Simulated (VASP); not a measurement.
# YP (F-43m) in VASP: further runs

Aim: see how the results for YP move with the level of theory and the settings. Levels: PBEsol, r2SCAN+rVV10. Tasks: relaxation of cell and atoms, single point.

Program: VASP 6.6.1. These are calculated values, not measurements. Logs are shortened: lines on timing, memory, paths and dates and some standing lists are left out, and cuts for length are marked.

## 1. The cell of the first run

The structure is cubic, space group F-43m (No. 216). Conventional cell: a = 6.657 Å, b = 6.657 Å, c = 6.657 Å, α = 90.00°, β = 90.00°, γ = 90.00°. Y (site symmetry -43m) has 4 P at 2.88 Å within 3.8 Å. Within 3.8 Å of P (site symmetry -43m) lie 4 Y at 2.88 Å.

## 2. Relaxation of cell and atoms, PBEsol

INCAR

```
SYSTEM = YP
PREC = Accurate ; ENCUT = 500
EDIFF = 1E-7 ; ISMEAR = -1
SIGMA = 0.03 ; LREAL = .FALSE.
LASPH = .TRUE. ; NELM = 120
ALGO = Normal ; ISIF = 3
LWAVE = .FALSE. ; LCHARG = .FALSE.
GGA = PS ; IBRION = 2
NSW = 100 ; EDIFFG = -0.01
GGA_COMPAT = .FALSE. ; NELMIN = 4
```

KPOINTS

```
Automatic mesh
0
G
  6 6 6
  0 0 0
```

POSCAR

```
YP
1.0
    0.0000000000      3.3286552420      3.3286552420
    3.3286552420      0.0000000000      3.3286552420
    3.3286552420      3.3286552420      0.0000000000
Y P
1 1
Direct
    0.0000000000      0.0000000000      0.0000000000
    0.2500000000      0.2500000000      0.2500000000
```

Potentials or basis: VASP PAW PBE potentials, release 64 (Y_sv, P).

On the command line:

```bash
$ cat potpaw_PBE.64/Y_sv/POTCAR potpaw_PBE.64/P/POTCAR > POTCAR
$ mpirun -np 1 vasp_std > vasp.out
```

OUTCAR:

```text
SYSTEM = YP
   PREC = Accurate
   ENCUT = 500
   EDIFF = 1E-7
   ISMEAR = -1
   LREAL = .FALSE.
   LASPH = .TRUE.
   NELM = 120
   ISIF = 3
   GGA = PS
   IBRION = 2
   NSW = 100
   EDIFFG = -0.01
   NELMIN = 4

 ion  position               nearest neighbor table
   1  0.000  0.000  0.000-   2 2.88   2 2.88   2 2.88   2 2.88
   2  0.250  0.250  0.250-   1 2.88   1 2.88   1 2.88   1 2.88

  LATTYP: Found a face centered cubic cell.
 ALAT       =     6.6573104840

  Lattice vectors:

 A1 = (   0.0000000000,   3.3286552420,   3.3286552420)
 A2 = (   3.3286552420,   0.0000000000,   3.3286552420)
 A3 = (   3.3286552420,   3.3286552420,   0.0000000000)

Analysis of symmetry for initial positions (statically):
=====================================================================
 Subroutine PRICEL returns:
 Original cell was already a primitive cell.

 Routine SETGRP: Setting up the symmetry group for a
 face centered cubic supercell.

 Subroutine GETGRP returns: Found 24 space group operations
 (whereof 24 operations were pure point group operations)
 out of a pool of 48 trial point group operations.

The static configuration has the point symmetry T_d .

Analysis of symmetry for dynamics (positions and initial velocities):
=====================================================================
 Subroutine PRICEL returns:
 Original cell was already a primitive cell.

 Routine SETGRP: Setting up the symmetry group for a
 face centered cubic supercell.

 Subroutine GETGRP returns: Found 24 space group operations
 (whereof 24 operations were pure point group operations)
 out of a pool of 48 trial point group operations.

The dynamic configuration has the point symmetry T_d .

 Subroutine INISYM returns: Found 24 space group operations
 (whereof 24 operations are pure point group operations),
 and found     1 'primitive' translations

----------------------------------------------------------------------------------------

                                     Primitive cell

  volume of cell :      73.7626

  direct lattice vectors                    reciprocal lattice vectors
     0.000000000  3.328655242  3.328655242    -0.150210810  0.150210810  0.150210810
     3.328655242  0.000000000  3.328655242     0.150210810 -0.150210810  0.150210810
[... 65 lines left out ...]
   NGXF,Y,Z  is equivalent  to a cutoff of  25.43, 25.43, 25.43 a.u.
 SYSTEM =  YP
   PREC   = accura    normal or accurate (medium, high low for compatibility)
   ISTART =      0    job   : 0-new  1-cont  2-samecut
   ICHARG =      2    charge: 1-file 2-atom 10-const
   ISPIN  =      1    spin polarized calculation?
   LNONCOLLINEAR =      F non collinear calculations
   LSORBIT =      F    spin-orbit coupling
   LASPH  =      T    aspherical Exc in radial PAW
   ENCUT  =  500.0 eV  36.75 Ry    6.06 a.u.   8.58  8.58  8.58*2*pi/ulx,y,z
   NELM   =    120;   NELMIN=  4; NELMDL= -5     # of ELM steps
   EDIFF  = 0.1E-06   stopping-criterion for ELM
   LREAL  =      F    real-space projection
   EDIFFG = -.1E-01   stopping-criterion for IOM
   NSW    =    100    number of steps for IOM
   IBRION =      2    ionic relax: 0-MD 1-quasi-New 2-CG
   NFREE  =      1    steps in history (QN), initial steepest desc. (CG)
   ISIF   =      3    stress and relaxation
   ISYM   =      2    0-nonsym 1-usesym 2-fastsym
   POTIM  = 0.5000    time-step for ionic-motion
   TEBEG  =    0.0;   TEEND  =   0.0 temperature during run
   PSTRESS=    0.0 pullay stress
   NELECT =      16.0000    total number of electrons
   NUPDOWN=      -1.0000    fix difference up-down
   EMIN   =  10.00;   EMAX   =-10.00  energy-range for DOS
   EFERMI =   0.00;   METHOD = LEGACY
   ISMEAR =    -1;   SIGMA  =   0.03  broadening in eV -4-tet -1-fermi 0-gaus
   EFERMI_NEDOS =   21; number of points for ismear=-14 and -15
   IALGO  =     38    algorithm
   IMIX   =      4    mixing-type and parameters
     AMIX     =   0.40;   BMIX     =  1.00
     AMIX_MAG =   1.60;   BMIX_MAG =  1.00
  volume/ion in A,a.u.               =      36.88       248.89
  Fermi-wavevector in a.u.,A,eV,Ry     =   0.983640  1.858809 13.164275  0.967547
  Thomas-Fermi vector in A             =   2.114813
   LORBIT       =      0    0 simple, 1 ext, 2 COOP (PROOUT), +10 PAW based schemes
   GGA     = PS    functional components
   LHFCALC =     F    Hartree Fock is set to
   AEXX    =    0.0000 exact exchange contribution
   IVDW    =     0    specifies the selected vdW correction
   LEPSILON=     F    determine dielectric tensor
   LRPA    =     F    only Hartree local field effects (RPA)
 conjugate gradient relaxation of ions
 non-spin polarized calculation
  energy-cutoff  :      500.00
  volume of cell :       73.76
 maximum number of plane-waves:      1895
 NGX is ok and might be reduce to    36
   NGX = 17   NGY = 17   NGZ = 17

--------------------------------------- Ionic step        1  -------------------------------------------

 number of electron      16.0000000 magnetization

 Free energy of the ion-electron system (eV)
  ---------------------------------------------------
  ext. energy  EPLUGINS =         0.00000000
  ---------------------------------------------------
  free energy    TOTEN  =       -14.25844872 eV

  energy without entropy =      -14.25844872  energy(sigma->0) =      -14.25844872

------------------------ aborting loop because EDIFF is reached ----------------------------------------

  FORCE on cell =-STRESS in cart. coord.  units (eV):
  Direction    XX          YY          ZZ          XY          YZ          ZX
  --------------------------------------------------------------------------------------
  -------------------------------------------------------------------------------------
  Total       -3.7323485     -3.7323485     -3.7323485     -0.0000000     -0.0000000     -0.0000000
  in kB      -81.0692814    -81.0692814    -81.0692814     -0.0000000     -0.0000000     -0.0000000
  external PRESSURE =     -81.0692814 kB  Pullay stress =       0.0000000 kB
[... 59 lines left out ...]
--------------------------------------- Ionic step        3  -------------------------------------------

 number of electron      15.9999999 magnetization

 Free energy of the ion-electron system (eV)
  ---------------------------------------------------
  ext. energy  EPLUGINS =         0.00000000
  ---------------------------------------------------
  free energy    TOTEN  =       -14.66014848 eV

  energy without entropy =      -14.66014848  energy(sigma->0) =      -14.66014848

 E-fermi :   2.2679     XC(G=0):  -8.7872

 val. band max:        1.5267350355   @ k =   0.5000   0.5000   0.0000
 cond. band min:       3.0396157569   @ k =   0.5000   0.5000   0.0000
 fundamental gap:      1.5128807214
 Fermi energy:         2.2679261587

 k-point     1 :       0.0000    0.0000    0.0000
  band No.  band energies     occupation
      1     -39.8943      2.00000
      2     -19.9031      2.00000
      3     -19.9031      2.00000
      4     -19.9031      2.00000
      5      -7.1156      2.00000
      6       0.6447      2.00000
      7       0.6447      2.00000
      8       0.6447      2.00000
      9       4.4511      0.00000
     10       4.9062      0.00000
     11       4.9062      0.00000
     12       8.5431      0.00000
[... 252 lines left out ...]
  FREE ENERGIE OF THE ION-ELECTRON SYSTEM (eV)
  ---------------------------------------------------
  free  energy   TOTEN  =       -14.6601484759 eV

  energy  without entropy=      -14.6601484759  energy(sigma->0) =      -14.66014848

 reached required accuracy - stopping structural energy minimisation
```

OSZICAR:

```text
N       E                     dE             d eps       ncg     rms          rms(c)
DAV:   1     0.431530869236E+02    0.43153E+02   -0.70958E+03   384   0.113E+03
DAV:   2    -0.128714482952E+02   -0.56025E+02   -0.52540E+02   512   0.192E+02
DAV:   3    -0.159476597769E+02   -0.30762E+01   -0.30523E+01   512   0.369E+01
[... 36 lines left out ...]
DAV:   9    -0.146601490964E+02   -0.22244E-06   -0.24604E-06   568   0.132E-02    0.156E-02
DAV:  10    -0.146601474132E+02    0.16832E-05   -0.10160E-05   440   0.327E-02    0.924E-03
DAV:  11    -0.146601483234E+02   -0.91018E-06   -0.14109E-06   412   0.115E-02    0.235E-03
DAV:  12    -0.146601484553E+02   -0.13195E-06   -0.10216E-07   316   0.303E-03    0.302E-04
DAV:  13    -0.146601484759E+02   -0.20589E-07   -0.24749E-08   252   0.132E-03
   3 F= -.14660148E+02 E0= -.14660148E+02  d E =-.401700E+00
```

It took 57 s on 1 thread of Intel Xeon 8259CL, shared host; peak memory 0.23 GiB.

Results:

- Free energy: -14.6601 eV
- Relaxed volume: 30.13 Å³/atom
- Relaxed cell: a = 4.401 Å, b = 4.401 Å, c = 4.401 Å, α = 60.00°, β = 60.00°, γ = 60.00°
- Space group after relaxing (to 0.1 Å): F-43m (No. 216)
- Energy gained by relaxing: 200.8 meV/atom
- Ionic steps: 3
- Pressure after relaxing: 0.0 GPa
- Band gap on the k mesh: 1.51 eV

Step by step:
| step | energy change (eV) | largest force (eV/Å) | pressure (GPa) | volume (Å³) |
| --- | --- | --- | --- | --- |
| 1 | 0.0000 | 0.0000 | -8.11 | 73.76 |
| 2 | -0.3257 | 0.0000 | 5.54 | 55.58 |
| 3 | -0.4017 | 0.0000 | 0.00 | 60.26 |

Final structure:
```
Y P
1.0
     0.00000    3.11173    3.11173
     3.11173    0.00000    3.11173
     3.11173    3.11173    0.00000
Y P
1 1
Direct
  0.00000 0.00000 0.00000
  0.25000 0.25000 0.25000
```

Caveat: the volume moved by over 15 % at a fixed basis, so the end points are rough; the structure was generated, so it needn't be the stable form of YP; the PAW data sets were made with another functional, which shifts forces and pressure a little. A k mesh can miss the band edges.

## 3. Single point, r2SCAN+rVV10

This run uses another cell than the first one, of 30.85 Å³/atom.

POSCAR

```
YP
1.0
    0.0000000000      3.1361677114      3.1361677114
    3.1361677114      0.0000000000      3.1361677114
    3.1361677114      3.1361677114      0.0000000000
Y P
1 1
Direct
    0.0000000000      0.0000000000      0.0000000000
    0.2500000000      0.2500000000      0.2500000000
```

INCAR.step1

```
PREC     = Accurate       # precision mode
ENCUT    = 550            # plane-wave cutoff, eV
ISMEAR   = -1             # smearing method
SIGMA    = 0.03           # smearing width, eV
LREAL    = F              # projectors in reciprocal space
LASPH    = T              # aspherical terms in the spheres
NELM     = 120            # most SCF steps
NBANDS   = 15             # bands
GGA      = PE             # functional
ALGO     = Normal         # electronic algorithm
EDIFF    = 1E-5           # SCF threshold, eV
LWAVE    = T              # write WAVECAR
LCHARG   = F              # write CHGCAR
GGA_COMPAT= F
```

INCAR.step2

```
PREC     = Accurate       # precision mode
ENCUT    = 550            # plane-wave cutoff, eV
EDIFF    = 1E-6           # SCF threshold, eV
ISMEAR   = -1             # smearing method
SIGMA    = 0.03           # smearing width, eV
LREAL    = F              # projectors in reciprocal space
LASPH    = T              # aspherical terms in the spheres
NELM     = 120            # most SCF steps
ALGO     = Normal         # electronic algorithm
ISIF     = 2              # what is computed and relaxed
LWAVE    = F              # write WAVECAR
LCHARG   = T              # write CHGCAR
METAGGA  = R2SCAN         # meta-GGA
LMIXTAU  = T            
LUSE_VDW = T            
IVDW_NL  = 2            
BPARAM   = 11.95        
CPARAM   = 0.0093       
LELF     = T              # ELF
LVHAR    = T            
NBANDS   = 15             # bands
ISTART   = 1            
GGA_COMPAT= F
```

KPOINTS

```
regular mesh
0
Gamma
  8 8 8
```

Potentials or basis: VASP PAW PBE potentials, release 64 (Y_sv, P).

On the command line:

```bash
$ cat potpaw_PBE.64/Y_sv/POTCAR potpaw_PBE.64/P/POTCAR > POTCAR
$ cp INCAR.step1 INCAR
$ mpirun -np 1 vasp_std > vasp.out
$ cp INCAR.step2 INCAR
$ mpirun -np 1 vasp_std > vasp.out
```

Wall time 3.5 min (1 thread of Intel Xeon 8259CL, shared host); peak memory 0.4 GiB.

The run converged. Its results:

```
Free energy            : -31.5174 eV
Pressure               : 0.0 GPa
Band gap on the k mesh : 1.89 eV
```

Levels at points of the mesh, in eV from the valence-band top:
| k point | band 5 | band 6 | band 7 | band 8 | band 9 | band 10 | band 11 | band 12 |
| --- | --- | --- | --- | --- | --- | --- | --- | --- |
| (0.00, 0.00, 0.00) | -8.92 | -0.82 | -0.82 | -0.82 | 3.46 | 3.85 | 3.85 | 7.45 |
| (0.50, 0.00, 0.00) | -8.26 | -1.71 | -0.50 | -0.50 | 4.00 | 4.28 | 4.28 | 5.68 |
| (0.50, 0.50, 0.00) | -8.04 | -2.02 | 0.00 | 0.00 | 1.89 | 3.97 | 5.00 | 5.00 |

Caveat: the structure was generated, so it needn't be the stable form of YP; the PAW data sets were made with another functional, which shifts forces and pressure a little. A k mesh can miss the band edges.

## 4. Relaxation of cell and atoms, r2SCAN+rVV10

This run uses another cell than the first one, of 30.14 Å³/atom.

POSCAR

```
YP
1.0
    0.0000000000      3.1120282366      3.1120282366
    3.1120282366      0.0000000000      3.1120282366
    3.1120282366      3.1120282366      0.0000000000
Y P
1 1
Direct
    0.0000000000      0.0000000000      0.0000000000
    0.2500000000      0.2500000000      0.2500000000
```

INCAR.step1

```
PREC = Accurate ; ENCUT = 550
ISMEAR = -1 ; SIGMA = 0.03
LREAL = F ; LASPH = T
NELM = 120 ; GGA = PE
ALGO = Normal ; EDIFF = 1E-5
LWAVE = T ; LCHARG = F
GGA_COMPAT = F ; IBRION = 2
ISIF = 3 ; EDIFFG = -0.005
NELMIN = 4 ; NSW = 100
```

INCAR.step2

```
PREC = Accurate ; ENCUT = 550
EDIFF = 1E-7 ; ISMEAR = -1
SIGMA = 0.03 ; LREAL = F
LASPH = T ; NELM = 120
ALGO = Normal ; ISIF = 3
LWAVE = F ; LCHARG = F
METAGGA = R2SCAN ; LMIXTAU = T
LUSE_VDW = T ; IVDW_NL = 2
BPARAM = 11.95 ; CPARAM = 0.0093
IBRION = 2 ; NSW = 100
EDIFFG = -0.01 ; ISTART = 1
GGA_COMPAT = F ; NELMIN = 4
```

KPOINTS

```
Automatic mesh
0
Gamma
  6 6 6
```

On the command line:

```bash
$ cat potpaw_PBE.64/Y_sv/POTCAR potpaw_PBE.64/P/POTCAR > POTCAR
$ cp INCAR.step1 INCAR
$ mpirun -np 1 vasp_std > vasp.out
$ cp INCAR.step2 INCAR
$ mpirun -np 1 vasp_std > vasp.out
```

Wall time 7.2 min (1 thread of Intel Xeon 8259CL, shared host); peak memory 0.41 GiB.

The run converged. Its results:

* Free energy: -31.5172 eV
* Relaxed volume: 30.82 Å³/atom
* Relaxed cell: a = 4.434 Å, b = 4.434 Å, c = 4.434 Å, α = 60.00°, β = 60.00°, γ = 60.00°
* Space group after relaxing (to 0.1 Å): F-43m (No. 216)
* Energy gained by relaxing: 2.9 meV/atom
* Ionic steps: 3
* Pressure after relaxing: 0.0 GPa
* Band gap on the k mesh: 1.89 eV

The path:
```tsv
step	energy change (eV)	largest force (eV/Å)	pressure (GPa)	volume (Å³)
1	0.0000	0.0000	1.42	60.28
2	-0.0030	0.0000	-0.93	62.63
3	-0.0059	0.0000	0.01	61.64
```

Final structure:
```
Y P
1.0
     0.00000    3.13530    3.13530
     3.13530    0.00000    3.13530
     3.13530    3.13530    0.00000
Y P
1 1
Direct
  0.00000 0.00000 0.00000
  0.25000 0.25000 0.25000
```

Levels at points of the mesh, in eV from the valence-band top:
```csv
k point,band 4,band 5,band 6,band 7,band 8,band 9,band 10,band 11,band 12
"(0.00, 0.00, 0.00)",-22.19,-8.92,-0.83,-0.83,-0.83,3.46,3.85,3.85,7.45
"(0.50, 0.00, 0.00)",-22.21,-8.26,-1.71,-0.50,-0.50,4.00,4.28,4.28,5.69
"(0.50, 0.50, 0.00)",-22.23,-8.04,-2.03,0.00,0.00,1.89,3.97,5.01,5.01
```

Caveat: the structure was generated, so it needn't be the stable form of YP; the PAW data sets were made with another functional, which shifts forces and pressure a little. A k mesh can miss the band edges.

## 5. Summary

| task | level | cell | k mesh | cutoff (eV) | gap on the mesh (eV) | pressure (GPa) | relaxed volume (Å³/atom) |
| --- | --- | --- | --- | --- | --- | --- | --- |
| relaxation of cell and atoms | PBEsol | relaxed from a = 4.707 Å, angles 60.0°, 2 atoms | 6 × 6 × 6 | 500 | 1.51 | 0.0 | 30.13 |
| single point | r2SCAN+rVV10 | a = 4.435 Å, angles 60.0°, 2 atoms | 8 × 8 × 8 | 550 | 1.89 | 0.0 | - |
| relaxation of cell and atoms | r2SCAN+rVV10 | relaxed from a = 4.401 Å, angles 60.0°, 2 atoms | 6 × 6 × 6 | 550 | 1.89 | 0.0 | 30.82 |

Alike in all rows: potentials or basis VASP PAW PBE potentials, release 64 (Y_sv, P); no spin polarisation; smearing fermi-dirac 0.03 eV.

Caveats: the structure was generated, so it needn't be the stable form of YP; the PAW data sets were made with another functional, which shifts forces and pressure a little; the volume moved by over 15 % at a fixed basis, so the end points are rough (at least some runs).

Absolute energies hang on the potentials; compare differences alone.
